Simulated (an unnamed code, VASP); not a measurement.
**SnO2: VASP beside the unnamed code**

One calculation is typed for both programs; each brings its own data sets. How far apart do they land? Of the first pair: The structure shown is the start of the unnamed-code relaxation below; VASP solves that cell, so the two are compared at the walk's first step.

Main program and level: unnamed code; plane waves, with VASP 6.6.1 beside it; PBE.

### 1. The starting structure

The cell holds 3 atoms: 1 Sn and 2 O. Cell: a = 3.102 Å, b = 3.102 Å, c = 28.700 Å, α = 90.0°, β = 90.0°, γ = 120.0°. It derives from SnO2. Vacuum lies along c.

### 2. The unnamed code: relaxation, PBE

The unnamed code runs on its default PAW (the set named soft_2) files.

The two programs are compared at the cell with which this relaxation starts, whose forces are those of its first step.

input.yaml

```yaml
crystal:
  lattice:
    - [3.1019443762, 0.0, 0.0]
    - [-1.5509721881, 2.6863626309, 0.0]
    - [0.0, 0.0, 28.7]
  atoms:
    - { symbol: Sn, position: [0.3333333333, 0.6666666667, 0.3484320557] }
    - { symbol: O, position: [0.6924569422, 0.3591236088, 0.3913020119] }
    - { symbol: O, position: [0.6408763912, 0.3075430578, 0.3055620995] }
  periodic: [true, true, false]
kpoints:
  mp_grid: { grid: [12, 12, 1] }
hamiltonian:
  xc: pbe
scf:
  occupations: { method: fixed }
output:
  forces: true
  stress: true
  eigenvalues: true
  write_density: true
  write_potential: true
  elf: true
  volumetric_format: npy
relax:
  adjacent_minimum: "off"
  f_tol: 0.002
  max_steps: 120
  cell: { stress_2d_tol: 0.005 }
```

On the command line:

```bash
$ dft run input.yaml --threads 4 --pin off --max-ram 14336MiB --backend cpu --events-out ev --progress --plain --runs-dir out
```

Numbers of over 12 decimals in the logs are rounded to 6 here.

What it wrote:

```text
Engine: dft, aarch64-unknown-linux-gnu
Pseudopotentials: kind: paw
Pseudopotential: Sn, paw, valence charge 14, recommended cutoff 420 eV (normal), Sn.paw
Pseudopotential: O, paw, valence charge 6, recommended cutoff 420 eV (normal), O.paw
Functional definition: PBE
  parameter kappa = 0.804
  parameter beta = 0.066725
  exchange = pbe_x(kappa = kappa, mu = beta*pi^2/3)
  correlation = pbe_c(beta = beta)
Crystal: 3 atoms, lattice volume = 239.156 Å³
Basis set: ecut = 420 eV, 4631 PW (Γ), exchange–correlation on 48×48×384 points (8 copies of the dense FFT grid, shifted against one another)
Bands: 17, of which v1, the nominal top of the filled ones, is band 13 counted from 1 (12 counted from 0)
Symmetry: 2 space group operations
Space group: C2 (ITA 5), of the structure as read, at distance tolerance 6.2e-5 Å
k-points: 43 of 144 (time reversal used)
Non-local potential: Sn, projectors of the file, l = 0: 2, l = 1: 2, l = 2: 2, l = 3: 2
Non-local potential: O, projectors of the file, l = 0: 2, l = 1: 2, l = 2: 1
PAW form: soft (Blöchl's): semilocal exchange-correlation on the pseudo side does not see the compensation charge
PAW one-centre angular grid: Sn, 590 points (default); XC on 64 Gauss nodes
PAW one-centre angular grid: O, 110 points (default); XC on 64 Gauss nodes
Initial density: superposition of atomic densities (neutral atoms: chi_scale 0, normalization atom), corrected by the library's trained network
Initial wavefunctions: pseudopotential atomic-orbital guess
Functional: x = pbe(κ = 0.804, μ = 0.219515), c = pbe(β = 0.066725)
SCF iter   1: F=—  HF=-7157.064628 eV  |F-HF|=—  |Δ(HF+E_count)|=         —  Δρ=2.45e-3  dr2=1.03e-2  ethr=1.77e-3  ⟨swp⟩=7.6  Hψ=4720  notcnv=0  defer=86
preconditioner: auto → none  [insulator: Δε(μ)=0.688 eV  Ē_g=18.650 eV  n_scr=16 (ndim 8)  ℏωp=12.2 eV  f_vac=0.812  ε∞_Penn≈1.4]
SCF iter   2: F=—  HF=-7157.062412 eV  |F-HF|=—  |Δ(HF+E_count)|=   2.22e-3  Δρ=1.39e-3  dr2=2.58e-3  ethr=3.95e-5  ⟨swp⟩=4.3  Hψ=2422  notcnv=0  defer=86
SCF iter   3: F=—  HF=-7157.061941 eV  |F-HF|=—  |Δ(HF+E_count)|=   4.71e-4  Δρ=6.22e-4  dr2=6.51e-4  ethr=9.94e-6  ⟨swp⟩=3.7  Hψ=1523  notcnv=0  defer=86
SCF iter   4: F=—  HF=-7157.061881 eV  |F-HF|=—  |Δ(HF+E_count)|=   6.03e-5  Δρ=2.46e-4  dr2=9.11e-5  ethr=2.51e-6  ⟨swp⟩=3.0  Hψ=1463  notcnv=0  defer=86
SCF iter   5: F=—  HF=-7157.061917 eV  |F-HF|=—  |Δ(HF+E_count)|=   3.59e-5  Δρ=6.50e-5  dr2=6.58e-6  ethr=3.50e-7  ⟨swp⟩=3.5  Hψ=1443  notcnv=0  defer=86
SCF iter   6: F=—  HF=-7157.061924 eV  |F-HF|=—  |Δ(HF+E_count)|=   7.42e-6  Δρ=1.24e-5  dr2=2.50e-7  ethr=2.53e-8  ⟨swp⟩=3.3  Hψ=1707  notcnv=0  defer=86
iter 7 did not close the SCF: its close was put off until two iterations running show no level that it waits for move by more than its bar (scf_convergence_deferred on its scf_iter line)
SCF iter   7: F=-7157.061925 eV  HF=-7157.061925 eV  |F-HF|=1.68e-7  |Δ(HF+E_count)|=   9.43e-7  Δρ=3.47e-6  dr2=1.86e-8  ethr=3.85e-10  ⟨swp⟩=30.9  Hψ=11470  notcnv=0
iter 8 did not close the SCF: its close was put off until two iterations running show no level that it waits for move by more than its bar (scf_convergence_deferred on its scf_iter line)
SCF iter   8: F=-7157.061925 eV  HF=-7157.061925 eV  |F-HF|=5.63e-10  |Δ(HF+E_count)|=   1.77e-7  Δρ=6.74e-7  dr2=8.05e-10  ethr=7.15e-11  ⟨swp⟩=15.9  Hψ=7232  notcnv=0
iter 9 did not close the SCF: its close was put off until two iterations running show no level that it waits for move by more than its bar (scf_convergence_deferred on its scf_iter line)
SCF iter   9: F=-7157.061925 eV  HF=-7157.061925 eV  |F-HF|=3.09e-11  |Δ(HF+E_count)|=  1.91e-10  Δρ=6.51e-8  dr2=9.64e-12  ethr=3.09e-12  ⟨swp⟩=9.2  Hψ=6139  notcnv=0
SCF iter  10: F=-7157.061925 eV  HF=-7157.061925 eV  |F-HF|=3.27e-11  |Δ(HF+E_count)|=  5.91e-11  Δρ=1.63e-8  dr2=3.92e-13  ethr=1.00e-12  ⟨swp⟩=8.3  Hψ=4531  notcnv=0
SCF 1 converged in 10 iterations: F = -7157.061925 eV  dr2 = 3.92e-13
  greatest PAW one-centre occupation: 0.994 electrons in one spin orbital (limit 2), on the Sn atom at site 0 (counted from 0), in its partial waves of l = 2
relax step   1: F+E_penalty+E_count = -7157.06192539 eV  Δ(F+E_penalty+E_count) = +0.000e0 eV  max|allowed force component| = 8.919e-2 eV/Å  Δτ_max = 0.0000 Å  P = +0.311 N/m  Ω = 239.156 Å³  fix = [c, alpha, beta]  reactions: c +0.000 N/m; alpha +0.000, beta +0.000 N/m/rad  (10 SCF iters, dr2 threshold 1.00e-7 eV, accepted)
[...]
relax step  52: F+E_penalty+E_count = -7157.68680281 eV  Δ(F+E_penalty+E_count) = -9.563e-7 eV  max|allowed force component| = 6.061e-4 eV/Å  Δτ_max = 0.0001 Å  P = -0.000 N/m  Ω = 327.652 Å³  energy of the carried Pulay correction = -3.795e-6 eV  fix = [c, alpha, beta]  reactions: c -0.000 N/m; alpha -0.000, beta -0.000 N/m/rad  (6 SCF iters, dr2 threshold 7.39e-11 eV, accepted)
[...]
relax step  53: F+E_penalty+E_count = -7157.68684538 eV  Δ(F+E_penalty+E_count) = -4.257e-5 eV  max|allowed force component| = 6.061e-4 eV/Å  Δτ_max = 0.0000 Å  P = -0.000 N/m  Ω = 327.652 Å³  fix = [c, alpha, beta]  reactions: c -0.000 N/m; alpha -0.000, beta -0.000 N/m/rad  stress off target by 3.72e-3 N/m on what of the cell is left free  SCF on the basis re-selected at this cell (its energy is not comparable with the rows above)  (6 SCF iters)
basis re-selected at this cell: Δ(F+E_penalty+E_count) = -4.257e-5 eV, ΔP = +0.000 N/m vs the last step (what re-selecting the basis moved, of the pressure what is left beyond the Pulay correction that the steps carried, after the strain that the cell walked since its last selection, with what the two solves' SCF thresholds leave and, on support functions, any second-order correction that the steps lacked; it is no m [...]
WARN: The output density's exchange-correlation potential varies sharply where the density is thin. Do not read a vacuum level from v_tot or v_xc, or from such a field of the output density. On a cell that repeats whose density bears no net charge and no dipole along the vacuum's axis use v_es (v_loc + v_h of the components); under efield.dipole_correction with no amplitude use v_es + v_field, which holds any externa [...]
SCF converged after 6 iterations
Free energy (F): -7157.686845 eV
Harris-Foulkes:  -7157.686845 eV  (|F-HF|=1.96e-10)
Internal energy: -7157.686845 eV  (E = F + TS)
E sigma→0 (E₀):  -7157.686845 eV
Fermi energy:    -7.960594 eV
--- Per-component energies (eV) ---
  E_band       = -494.176318
  E_kinetic    = 534.732905
  E_local      = -34958.135849  (includes V_loc(G=0)·N_el)
  E_nonlocal   = 66.336339
  E_hartree    = 17291.320523
  E_xc         = -526.034097
  E_vxc        = -279.592026  (∫ρ·V_xc dr)
  E_paw        = -4461.100997  (= ΣΔE_a)
  E_vpaw       = -440.163491  (= ΣTr[D̂ρ^β])
  E_aug_tail   = 0.004765  (compensation charges beyond the density's cutoff)
  E_ewald      = 14895.189567
  E_smearing   = -0.000000  (= −TS)
  E_closure    = 0.000000  (closes the sum)
  Σ components = -7157.686845   (vs F -7157.686845, Δ=0.00e0)
--- Forces (eV/Å), atoms counted from 1 ---
  atom   1  Sn     0.00049077    -0.00028334     0.00000000
  atom   2  O     -0.00051361    -0.00032261     0.00001281
  atom   3  O      0.00002259     0.00060610    -0.00001281
  max |Σ_I F_I| component: 2.56e-7 eV/Å
--- 2D stress c σ (N/m, compression-positive) ---
       -0.002054       0.002893       0.000000
        0.002893       0.001287      -0.000000
        0.000000      -0.000000      -0.000000
  P = ½ c Tr σ = -0.0004 N/m
--- Band table (eV; the first three rows and the last of 43) ---
  k-point 0: bands = [... 9 lower, -10.4363, -8.5839, -8.0572, -8.0536, -5.8904, -2.9596, -0.2106, -0.1698]
  k-point 1: bands = [... 9 lower, -10.4158, -8.5467, -8.1299, -8.0496, -5.7150, -2.8070, -0.1321, -0.0804]
  k-point 2: bands = [... 9 lower, -10.3520, -8.5515, -8.2378, -8.0331, -5.3044, -2.3912, 0.0935, 0.1855]
  k-point 42: bands = [... 9 lower, -9.6286, -9.6235, -9.3761, -8.4279, -1.3045, -1.2991, -1.1873, 2.7595]
--- Relaxed structure (42 steps of the walk, 40 accepted, 11 SCFs on fresh bases) ---
  F+E_penalty+E_count = -7157.68684538 eV   max|allowed force component| = 6.061e-4 eV/Å   (the final SCF, on the basis selected at the relaxed cell)
  cell:  # Å, volume = 327.6525 Å³
    - [3.264754, 0.870563, 0]
    - [-0.878447, 3.262641, 0]
    - [0, 0, 28.7]
  atoms:
    - { symbol: Sn, position: [0.388899, 0.611101, 0.3484320557] }
    - { symbol: O, position: [0.888905, 0.611137, 0.384816] }
    - { symbol: O, position: [0.388863, 0.111095, 0.312049] }
```

Run time: 6.2 min. Hardware: 4 threads of Arm Neoverse V1, shared host; peak memory 0.77 GiB.

Reading the cycles: dr2 is the Hartree energy of the density residual (eV), the measure of convergence; HF is the Harris–Foulkes estimate of the energy, which meets the free energy F at convergence.

### 3. VASP: single point, PBE, start cell, pair 1

The same cell, functional and mesh now go to VASP, with its own data sets.

Lines of VASP's logs that name or quote its potential files are left out.

INCAR

```
SYSTEM = SnO2
PREC = Accurate
ENCUT = 520
EDIFF = 1E-06
NELM = 120
ISMEAR = 0
SIGMA = 0.01
LREAL = .FALSE.
ALGO = Normal
GGA = PE
NBANDS = 19
LORBIT = 11
LWAVE = .FALSE.
LCHARG = .FALSE.
ISIF = 2
LDIPOL = .TRUE.
IDIPOL = 3
DIPOL = 0.5 0.5 0.348
LVHAR = .TRUE.
LASPH = .TRUE.
GGA_COMPAT = .FALSE.
EFERMI = MIDGAP
NELMDL = -8
KPAR = 2
```

POSCAR

```
SnO2
1.0
    3.1019440000      0.0000000000      0.0000000000
   -1.5509720000      2.6863630000      0.0000000000
    0.0000000000      0.0000000000     28.7000000000
Sn O
1 2
Direct
    0.3333332092      0.6666664185      0.3484320557
    0.6924568739      0.3591234692      0.3913020209
    0.6408763354      0.3075429493      0.3055620906
```

KPOINTS

```
Automatic mesh
0
Gamma
12 12 1
0 0 0
```

The projector-augmented-wave data sets are Sn_d and O (PBE family, release 64).

On the command line:

```bash
$ mpirun -np 2 vasp_std
```

What it wrote:

```text
[banner, memory and clock lines left out]
running    2 mpi-ranks, on    1 nodes
 distrk:  each k-point on    1 cores,    2 groups
 distr:  one band on    1 cores,    1 groups

 POSCAR found type information on POSCAR SnO
 POSCAR found :  2 types and       3 ions
 LDA part: xc-table for (Slater+PW92), standard interpolation
 POSCAR, INCAR and KPOINTS ok, starting setup
 FFT: planning ... GRIDC
 FFT: planning ... GRID_SOFT
 FFT: planning ... GRID
 WAVECAR not read
 entering main loop
       N       E                     dE             d eps       ncg     rms          rms(c)
DAV:   1     0.239968799946E+03    0.23997E+03   -0.11673E+04  1874   0.113E+03
DAV:   2     0.152746122244E+02   -0.22469E+03   -0.21571E+03  2272   0.277E+02
DAV:   3    -0.187450476222E+02   -0.34020E+02   -0.33573E+02  1993   0.130E+02
DAV:   4    -0.196961684372E+02   -0.95112E+00   -0.95047E+00  2324   0.263E+01
DAV:   5    -0.197118730088E+02   -0.15705E-01   -0.15704E-01  2194   0.341E+00
DAV:   6    -0.197125288812E+02   -0.65587E-03   -0.65587E-03  2298   0.664E-01
DAV:   7    -0.197125601023E+02   -0.31221E-04   -0.31221E-04  2397   0.114E-01
DAV:   8    -0.197125602775E+02   -0.17518E-06   -0.17525E-06  2059   0.922E-03    0.103E+01
DAV:   9    -0.167798925942E+02    0.29327E+01   -0.15177E+01  2646   0.666E+01    0.436E+00
DAV:  10    -0.167624126157E+02    0.17480E-01   -0.10469E+00  1748   0.797E+00    0.220E+00
DAV:  11    -0.167323874670E+02    0.30025E-01   -0.14271E-01  2290   0.306E+00    0.717E-01
DAV:  12    -0.167274622724E+02    0.49252E-02   -0.18239E-02  2599   0.185E+00    0.145E-01
DAV:  13    -0.167283329220E+02   -0.87065E-03   -0.26591E-03  2101   0.507E-01    0.510E-02
DAV:  14    -0.167284696187E+02   -0.13670E-03   -0.50140E-04  2696   0.276E-01    0.225E-02
DAV:  15    -0.167285893578E+02   -0.11974E-03   -0.69330E-05  2212   0.701E-02    0.104E-02
DAV:  16    -0.167286714080E+02   -0.82050E-04   -0.14336E-05  2256   0.275E-02    0.412E-03
DAV:  17    -0.167288033045E+02   -0.13190E-03   -0.34246E-05  2184   0.399E-02    0.592E-03
DAV:  18    -0.167288220676E+02   -0.18763E-04   -0.19148E-06  1914   0.161E-02    0.239E-03
DAV:  19    -0.167288405574E+02   -0.18490E-04   -0.21741E-06  1765   0.138E-02    0.941E-04
DAV:  20    -0.167288446437E+02   -0.40863E-05   -0.30727E-07  1758   0.541E-03    0.566E-04
DAV:  21    -0.167288461332E+02   -0.14895E-05   -0.79667E-08  1708   0.188E-03    0.182E-04
DAV:  22    -0.167288465037E+02   -0.37047E-06   -0.24679E-08  1661   0.905E-04
   1 F= -.16728847E+02 E0= -.16728847E+02  d E =0.000000E+00
```

(Part 1 of 2 ends here.)

[Lines on the potential files, build, host, timing and source positions are cut from VASP's logs without a mark.]

[Logs are printed without paths, hosts, clocks, repeated set-up lines and the standing remarks that a program may print on its own settings, such as how far it seeks lower states.]

[Hosts, paths, dates, database ids (printed as entryN), source tags and the programs' standing remarks are cut or masked in the printed files.]

[VASP runs that did not converge can be left out without a line of their own.]
